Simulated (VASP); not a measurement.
# K3Li (Pm-3m) in VASP: single point with PBEsol

Aim: the single point of K3Li with PBEsol.

Everything below comes from runs of VASP 6.6.1. Logs are shortened: lines on timing, memory, paths and dates and some standing lists are left out, and cuts for length are marked.

## Step 1: The cell of the first run

The structure is cubic, space group Pm-3m (No. 221). The conventional cell has a = 7.077 Å, b = 7.077 Å, c = 7.077 Å, α = 90.00°, β = 90.00°, γ = 90.00°. Li (site symmetry m-3m) has 6 K at 3.54 Å within 4.7 Å. Within 4.7 Å of K (site symmetry 4/mmm) lie 2 Li at 3.54 Å.

## Step 2: Single point, PBEsol

INCAR reads:

```
SYSTEM = K3Li
  PREC = Accurate
  ENCUT = 750
  EDIFF = 1E-6
  ISMEAR = -1
  SIGMA = 0.05
  LREAL = .FALSE.
  LASPH = .TRUE.
  NELM = 120
  ALGO = Normal
  ISIF = 2
  LWAVE = .FALSE.
  LCHARG = .TRUE.
  GGA = PS
  LELF = .TRUE.
  LVHAR = .TRUE.
  NBANDS = 23
  GGA_COMPAT = .FALSE.
```

KPOINTS reads:

```
Automatic mesh
0
G
  3 3 3
  0 0 0
```

POSCAR reads:

```
K3Li
1.0
    7.0774056474      0.0000000000      0.0000000000
    0.0000000000      7.0774056474      0.0000000000
    0.0000000000      0.0000000000      7.0774056474
Li K
1 3
Direct
    0.0000000000      0.0000000000      0.0000000000
    0.5000000000      0.0000000000      0.0000000000
    0.0000000000      0.0000000000      0.5000000000
    0.0000000000      0.5000000000      0.0000000000
```

Potentials or basis: VASP PAW PBE potentials, release 64 (Li_sv, K_sv).

Launch:

```bash
$ cat potpaw_PBE.64/Li_sv/POTCAR potpaw_PBE.64/K_sv/POTCAR > POTCAR
$ mpirun -np 1 vasp_std > vasp.out
```

OUTCAR:

```text
SYSTEM = K3Li
   PREC = Accurate
   ENCUT = 750
   EDIFF = 1E-6
   ISMEAR = -1
   LREAL = .FALSE.
   LASPH = .TRUE.
   NELM = 120
   ISIF = 2
   GGA = PS

 ion  position               nearest neighbor table
   1  0.000  0.000  0.000-
   2  0.500  0.000  0.000-
   3  0.000  0.000  0.500-
   4  0.000  0.500  0.000-

  LATTYP: Found a simple cubic cell.
 ALAT       =     7.0774056474

  Lattice vectors:

 A1 = (   7.0774056474,   0.0000000000,   0.0000000000)
 A2 = (   0.0000000000,   7.0774056474,   0.0000000000)
 A3 = (   0.0000000000,   0.0000000000,   7.0774056474)

Analysis of symmetry for initial positions (statically):
=====================================================================
 Subroutine PRICEL returns:
 Original cell was already a primitive cell.

 Routine SETGRP: Setting up the symmetry group for a
 simple cubic supercell.

 Subroutine GETGRP returns: Found 48 space group operations
 (whereof 48 operations were pure point group operations)
 out of a pool of 48 trial point group operations.

The static configuration has the point symmetry O_h .

Analysis of symmetry for dynamics (positions and initial velocities):
=====================================================================
 Subroutine PRICEL returns:
 Original cell was already a primitive cell.

 Routine SETGRP: Setting up the symmetry group for a
 simple cubic supercell.

 Subroutine GETGRP returns: Found 48 space group operations
 (whereof 48 operations were pure point group operations)
 out of a pool of 48 trial point group operations.

The dynamic configuration has the point symmetry O_h .

 Subroutine INISYM returns: Found 48 space group operations
 (whereof 48 operations are pure point group operations),
 and found     1 'primitive' translations

----------------------------------------------------------------------------------------

                                     Primitive cell

  volume of cell :     354.5049

  direct lattice vectors                    reciprocal lattice vectors
     7.077405647  0.000000000  0.000000000     0.141294713  0.000000000  0.000000000
     0.000000000  7.077405647  0.000000000     0.000000000  0.141294713  0.000000000
     0.000000000  0.000000000  7.077405647     0.000000000  0.000000000  0.141294713

  length of vectors
[... 60 lines left out ...]
   LNONCOLLINEAR =      F non collinear calculations
   LSORBIT =      F    spin-orbit coupling
   LASPH  =      T    aspherical Exc in radial PAW
   ENCUT  =  750.0 eV  55.12 Ry    7.42 a.u.  15.80 15.80 15.80*2*pi/ulx,y,z
   NELM   =    120;   NELMIN=  2; NELMDL= -5     # of ELM steps
   EDIFF  = 0.1E-05   stopping-criterion for ELM
   LREAL  =      F    real-space projection
   EDIFFG = 0.1E-04   stopping-criterion for IOM
   NSW    =      0    number of steps for IOM
   IBRION =     -1    ionic relax: 0-MD 1-quasi-New 2-CG
   NFREE  =      0    steps in history (QN), initial steepest desc. (CG)
   ISIF   =      2    stress and relaxation
   ISYM   =      2    0-nonsym 1-usesym 2-fastsym
   POTIM  = 0.5000    time-step for ionic-motion
   TEBEG  =    0.0;   TEEND  =   0.0 temperature during run
   PSTRESS=    0.0 pullay stress
   NELECT =      30.0000    total number of electrons
   NUPDOWN=      -1.0000    fix difference up-down
   EMIN   =  10.00;   EMAX   =-10.00  energy-range for DOS
   EFERMI =   0.00;   METHOD = LEGACY
   ISMEAR =    -1;   SIGMA  =   0.05  broadening in eV -4-tet -1-fermi 0-gaus
   EFERMI_NEDOS =   21; number of points for ismear=-14 and -15
   IALGO  =     38    algorithm
   IMIX   =      4    mixing-type and parameters
     AMIX     =   0.40;   BMIX     =  1.00
     AMIX_MAG =   1.60;   BMIX_MAG =  1.00
  volume/ion in A,a.u.               =      88.63       598.08
  Fermi-wavevector in a.u.,A,eV,Ry     =   0.718744  1.358230  7.028682  0.516594
  Thomas-Fermi vector in A             =   1.807762
   LORBIT       =      0    0 simple, 1 ext, 2 COOP (PROOUT), +10 PAW based schemes
   GGA     = PS    functional components
   LHFCALC =     F    Hartree Fock is set to
   AEXX    =    0.0000 exact exchange contribution
   IVDW    =     0    specifies the selected vdW correction
   LEPSILON=     F    determine dielectric tensor
   LRPA    =     F    only Hartree local field effects (RPA)
 non-spin polarized calculation
  energy-cutoff  :      750.00
  volume of cell :      354.50
 maximum number of plane-waves:     16544
 NGX is ok and might be reduce to    64
   NGX = 31   NGY = 31   NGZ = 31

 number of electron      29.9999996 magnetization

 Free energy of the ion-electron system (eV)
  ---------------------------------------------------
  ext. energy  EPLUGINS =         0.00000000
  ---------------------------------------------------
  free energy    TOTEN  =        -4.16607813 eV

  energy without entropy =       -4.09772896  energy(sigma->0) =       -4.13190354

 E-fermi :  -0.9176     XC(G=0):  -4.7951

 val. band max:       -0.9723667113   @ k =   0.3333   0.3333   0.0000
 cond. band min:      -0.8119108493   @ k =   0.3333   0.3333   0.3333
 fundamental gap:      0.1604558621
 Fermi energy:        -0.9176421712

 k-point     1 :       0.0000    0.0000    0.0000
  band No.  band energies     occupation
      1     -47.9332      2.00000
      2     -32.9039      2.00000
      3     -32.9024      2.00000
      4     -32.9024      2.00000
      5     -16.4594      2.00000
      6     -16.4594      2.00000
[... 93 lines left out ...]
     22       2.1132      0.00000
     23       2.4111      0.00000

------------------------ aborting loop because EDIFF is reached ----------------------------------------

  FORCE on cell =-STRESS in cart. coord.  units (eV):
  Direction    XX          YY          ZZ          XY          YZ          ZX
  --------------------------------------------------------------------------------------
  -------------------------------------------------------------------------------------
  Total        0.0041279      0.0041279      0.0041279     -0.0000000      0.0000000      0.0000000
  in kB        0.0186561      0.0186561      0.0186561     -0.0000000      0.0000000      0.0000000
  external PRESSURE =       0.0186561 kB  Pullay stress =       0.0000000 kB

 VOLUME and BASIS-vectors are now :
 -----------------------------------------------------------------------------
  energy-cutoff  :      750.00
  volume of cell :      354.50
      direct lattice vectors                 reciprocal lattice vectors
     7.077405647  0.000000000  0.000000000     0.141294713  0.000000000  0.000000000
     0.000000000  7.077405647  0.000000000     0.000000000  0.141294713  0.000000000
     0.000000000  0.000000000  7.077405647     0.000000000  0.000000000  0.141294713

 POSITION                                       TOTAL-FORCE (eV/Angst)
 -----------------------------------------------------------------------------------
      0.00000      0.00000      0.00000         0.000000      0.000000      0.000000
      3.53870      0.00000      0.00000         0.000000      0.000000      0.000000
      0.00000      0.00000      3.53870         0.000000      0.000000      0.000000
      0.00000      3.53870      0.00000         0.000000      0.000000      0.000000
 -----------------------------------------------------------------------------------
    total drift:                                0.000000      0.000000      0.000000

  FREE ENERGIE OF THE ION-ELECTRON SYSTEM (eV)
  ---------------------------------------------------
  free  energy   TOTEN  =        -4.1660781265 eV

  energy  without entropy=       -4.0977289604  energy(sigma->0) =       -4.13190354
```

Run time: 2.3 min. Hardware: 1 thread of Intel Xeon (Emerald Rapids), shared host; peak memory 0.56 GiB.

What came out:

- Free energy: -4.1661 eV
- Pressure: 0.0 GPa
- Band gap on the k mesh: zero (bands 15 and 16 overlap by 0.88 eV)

Caveat: the PAW data sets were made with another functional, which shifts forces and pressure a little.

The gap in the log of VASP goes by the Fermi energy; the results here count the filled bands.